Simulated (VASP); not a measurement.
# TmAl2 (P3m1) in VASP: single point with PBEsol

Aim: the single point of TmAl2 with PBEsol.

Everything below comes from runs of VASP 6.6.1. Logs are shortened: lines on timing, memory, paths and dates and some standing lists are left out, and cuts for length are marked.

## 1. The cell of the first run

The structure is trigonal, space group P3m1 (No. 156). Conventional cell: a = 4.570 Å, b = 4.570 Å, c = 3.334 Å, α = 90.00°, β = 90.00°, γ = 120.00°. Tm (site symmetry 3m) has 12 Al at 3.06 to 3.19 Å and 2 Tm at 3.33 Å within 4.0 Å. Within 3.5 Å of Al (site symmetry 3m) lie 5 Al at 2.64 to 3.33 Å and 6 Tm at 3.12 Å. Within 3.5 Å of Al (site symmetry 3m) lie 5 Al at 2.64 to 3.33 Å and 6 Tm at 3.06 to 3.19 Å.

## 2. Single point, PBEsol, collinear spin, ferromagnetic start (atom 3 (Al) moved 0.12 Å along z)

Contents of INCAR:

```
SYSTEM = TmAl2
PREC = Accurate ; ENCUT = 520
EDIFF = 1E-7 ; ISMEAR = 0
SIGMA = 0.05 ; LREAL = .FALSE.
LASPH = .TRUE. ; NELM = 150
ALGO = Normal ; ISIF = 2
LWAVE = .FALSE. ; LCHARG = .FALSE.
ISPIN = 2 ; MAGMOM = 1.47 0 0
LORBIT = 11 ; LMAXMIX = 6
GGA = PS ; NBANDS = 26
```

Contents of KPOINTS:

```
Automatic mesh
0
G
  10 10 8
  0 0 0
```

Contents of POSCAR:

```
TmAl2
1.0
    4.5697417697      0.0000000000      0.0000000000
   -2.2848708848      3.9575124613      0.0000000000
    0.0000000000      0.0000000000      3.3342692803
Tm Al
1 2
Direct
    0.0000000000      0.0000000000      0.0000000000
    0.3333333333      0.6666666667      0.5000000000
    0.6666666667      0.3333333333      0.5359898946
```

Potentials or basis: VASP PAW PBE potentials, release 64 (Tm, Al).

On the command line:

```sh
cat potpaw_PBE.64/Tm/POTCAR potpaw_PBE.64/Al/POTCAR > POTCAR
mpirun -np 1 vasp_std > vasp.out
```

OUTCAR:

```text
SYSTEM = TmAl2
   PREC = Accurate
   ENCUT = 520
   EDIFF = 1E-7
   ISMEAR = 0
   LREAL = .FALSE.
   LASPH = .TRUE.
   NELM = 150
   ISIF = 2
   ISPIN = 2
   LORBIT = 11
   GGA = PS

 ion  position               nearest neighbor table
   1  0.000  0.000  0.000-   3 3.06   3 3.06   3 3.06   2 3.12   2 3.12   2 3.12   2 3.12   2 3.12
                             2 3.12   3 3.19   3 3.19   3 3.19
   2  0.333  0.667  0.500-   3 2.64   3 2.64   3 2.64   1 3.12   1 3.12   1 3.12   1 3.12   1 3.12
                             1 3.12
   3  0.667  0.333  0.536-   2 2.64   2 2.64   2 2.64   1 3.06   1 3.06   1 3.06   1 3.19   1 3.19
                             1 3.19

  LATTYP: Found a hexagonal cell.
 ALAT       =     4.5697417697
 C/A-ratio  =     0.7296406336

  Lattice vectors:

 A1 = (   4.5697417697,   0.0000000000,   0.0000000000)
 A2 = (  -2.2848708848,   3.9575124613,   0.0000000000)
 A3 = (   0.0000000000,   0.0000000000,   3.3342692803)

Analysis of symmetry for initial positions (statically):
=====================================================================
 Subroutine PRICEL returns:
 Original cell was already a primitive cell.

 Routine SETGRP: Setting up the symmetry group for a
 hexagonal supercell.

 Subroutine GETGRP returns: Found  6 space group operations
 (whereof  6 operations were pure point group operations)
 out of a pool of 24 trial point group operations.

The static configuration has the point symmetry C_3v.

Analysis of symmetry for dynamics (positions and initial velocities):
=====================================================================
 Subroutine PRICEL returns:
 Original cell was already a primitive cell.

 Routine SETGRP: Setting up the symmetry group for a
 hexagonal supercell.

 Subroutine GETGRP returns: Found  6 space group operations
 (whereof  6 operations were pure point group operations)
 out of a pool of 24 trial point group operations.

The dynamic configuration has the point symmetry C_3v.

Analysis of structural, dynamic, and magnetic symmetry:
=====================================================================
 Subroutine PRICEL returns:
 Original cell was already a primitive cell.

 Routine SETGRP: Setting up the symmetry group for a
 hexagonal supercell.

 Subroutine GETGRP returns: Found  6 space group operations
 (whereof  6 operations were pure point group operations)
 out of a pool of 24 trial point group operations.
[... 122 lines left out ...]
     AMIX     =   0.40;   BMIX     =  1.00
     AMIX_MAG =   1.60;   BMIX_MAG =  1.00
  volume/ion in A,a.u.               =      20.10       135.64
  Fermi-wavevector in a.u.,A,eV,Ry     =   1.282634  2.423826 22.383611  1.645149
  Thomas-Fermi vector in A             =   2.414934
   LORBIT       =     11    0 simple, 1 ext, 2 COOP (PROOUT), +10 PAW based schemes
   GGA     = PS    functional components
   LHFCALC =     F    Hartree Fock is set to
   AEXX    =    0.0000 exact exchange contribution
   IVDW    =     0    specifies the selected vdW correction
   LEPSILON=     F    determine dielectric tensor
   LRPA    =     F    only Hartree local field effects (RPA)
 spin polarized calculation
 Gauss-broadening in eV      SIGMA  =   0.05
  energy-cutoff  :      520.00
  volume of cell :       60.30
 maximum number of plane-waves:      1650
 NGX is ok and might be reduce to    36
   NGX = 17   NGY = 17   NGZ = 13

 number of electron      28.9999995 magnetization       1.2844696

 Free energy of the ion-electron system (eV)
  ---------------------------------------------------
  ext. energy  EPLUGINS =         0.00000000
  ---------------------------------------------------
  free energy    TOTEN  =       -13.77869533 eV

  energy without entropy =      -13.76548458  energy(sigma->0) =      -13.77208995

 E-fermi :   5.0102     XC(G=0): -10.5580

 val. band max:        5.0075046525   @ k =   0.1000   0.1000   0.1250
 cond. band min:       5.0115323962   @ k =   0.2000  -0.0000   0.5000
 fundamental gap:      0.0040277437
 Fermi energy:         5.0102108417

 spin component 1

 k-point     1 :       0.0000    0.0000    0.0000
  band No.  band energies     occupation
      1     -45.0970      1.00000
      2     -18.3138      1.00000
      3     -18.3138      1.00000
      4     -18.0153      1.00000
      5      -3.7709      1.00000
      6       3.1626      1.00000
[... 685 lines left out ...]
     25      14.1156      0.00000
     26      15.5311      0.00000

 [... further k-points ...]

 spin component 2

 k-point     1 :       0.0000    0.0000    0.0000
  band No.  band energies     occupation
      1     -44.5209      1.00000
      2     -17.9250      1.00000
      3     -17.9250      1.00000
      4     -17.6173      1.00000
      5      -3.7844      1.00000
      6       3.1640      1.00000
[... 685 lines left out ...]
     25      14.1589      0.00000
     26      15.5460      0.00000

 [... further k-points ...]
[... 5 lines left out ...]
  --------------------------------------------------------------------------------------
  -------------------------------------------------------------------------------------
  Total        0.0437691      0.0437691     -0.0100962      0.0000000      0.0000000     -0.0000000
  in kB        1.1629570      1.1629570     -0.2682593      0.0000000      0.0000000     -0.0000000
  external PRESSURE =       0.6858849 kB  Pullay stress =       0.0000000 kB

 VOLUME and BASIS-vectors are now :
 -----------------------------------------------------------------------------
  energy-cutoff  :      520.00
  volume of cell :       60.30
      direct lattice vectors                 reciprocal lattice vectors
     4.569741770  0.000000000  0.000000000     0.218830746  0.126341990  0.000000000
    -2.284870885  3.957512461  0.000000000     0.000000000  0.252683980  0.000000000
     0.000000000  0.000000000  3.334269280     0.000000000  0.000000000  0.299915788

 POSITION                                       TOTAL-FORCE (eV/Angst)
 -----------------------------------------------------------------------------------
      0.00000      0.00000      0.00000         0.000000     -0.000000      0.303611
     -0.00000      2.63834      1.66713         0.000000     -0.000000     -0.002782
      2.28487      1.31917      1.78713        -0.000000      0.000000     -0.300829
 -----------------------------------------------------------------------------------
    total drift:                               -0.000000     -0.000000      0.000138

  FREE ENERGIE OF THE ION-ELECTRON SYSTEM (eV)
  ---------------------------------------------------
  free  energy   TOTEN  =       -13.7786953288 eV

  energy  without entropy=      -13.7654845810  energy(sigma->0) =      -13.77208995

 total charge

# of ion       s       p       d       f       tot
--------------------------------------------------
    1        2.148   5.990   0.543  12.422  21.104
    2        0.425   0.385   0.000   0.000   0.809
    3        0.426   0.385   0.000   0.000   0.811
--------------------------------------------------
tot          2.999   6.760   0.543  12.422  22.724

 magnetization (x)

# of ion       s       p       d       f       tot
--------------------------------------------------
    1        0.002  -0.015  -0.003   1.347   1.330
    2       -0.001  -0.001   0.000   0.000  -0.002
    3       -0.001  -0.001   0.000   0.000  -0.002
--------------------------------------------------
tot         -0.000  -0.017  -0.003   1.347   1.326
```

OSZICAR:

```text
N       E                     dE             d eps       ncg     rms          rms(c)
DAV:   1     0.152561995283E+03    0.15256E+03   -0.94884E+03 14168   0.602E+03
DAV:   2     0.118192216152E+02   -0.14074E+03   -0.12958E+03 13328   0.588E+02
DAV:   3    -0.102353776724E+02   -0.22055E+02   -0.21338E+02 13276   0.117E+02
[... 40 lines left out ...]
DAV:  44    -0.137786931859E+02   -0.73169E-05   -0.13396E-05 16174   0.130E-01    0.520E-02
DAV:  45    -0.137786951909E+02   -0.20049E-05   -0.72432E-06 15536   0.949E-02    0.387E-02
DAV:  46    -0.137786953652E+02   -0.17438E-06   -0.78459E-07 12136   0.263E-02    0.357E-02
DAV:  47    -0.137786952511E+02    0.11414E-06   -0.13357E-06  7606   0.176E-02    0.273E-02
DAV:  48    -0.137786953288E+02   -0.77678E-07   -0.18490E-07  7068   0.146E-02
   1 F= -.13778695E+02 E0= -.13772090E+02  d E =-.132107E-01  mag=     1.2844
```

stdout:

```text
POSCAR found type information on POSCAR TmAl
 POSCAR found :  2 types and       3 ions
 scaLAPACK will be used
 -----------------------------------------------------------------------------
|                                                                             |
|                                                                             |
|     You enforced a specific xc type in the INCAR file but a different       |
|     I HOPE YOU KNOW WHAT YOU ARE DOING!                                     |
|                                                                             |
 -----------------------------------------------------------------------------

 LDA part: xc-table for (Slater+PW92), standard interpolation
 POSCAR, INCAR and KPOINTS ok, starting setup
 FFT: planning ... GRIDC
 FFT: planning ... GRID_SOFT
 FFT: planning ... GRID
 WAVECAR not read
 entering main loop
```

Wall time 15 min (1 thread of AMD EPYC 7R13 (Zen 3), shared host); peak memory 0.37 GiB.

What came out:

* Free energy: -13.7787 eV
* Pressure: 0.1 GPa
* Largest force: 0.304 eV/Å
* Net moment: 1.28 μB per cell
* Site moments: Tm +1.33; Al -0.00 μB
* Valence electrons inside the program's atomic spheres: Tm 21.10; Al 0.81

Forces on the atoms (eV/Å):
```
Tm   0.000  0.000  0.304
Al   0.000  0.000 -0.003
Al   0.000  0.000 -0.301
```

Stress tensor (GPa, compression positive):
```
 0.12  0.00  0.00
 0.00  0.12  0.00
 0.00  0.00 -0.03
```

Caveat: the cell differs from its parent crystal (atom 3 (Al) moved 0.12 Å along z); the magnetic or orbital state may not be the lowest; the PAW data sets were made with another functional, which shifts forces and pressure a little; spin-orbit coupling is left out, which moves the levels of the heavy elements; semilocal functionals describe open f shells poorly, which spoils levels, moments and volumes. The state reached can hang on the start; a lower one may exist.
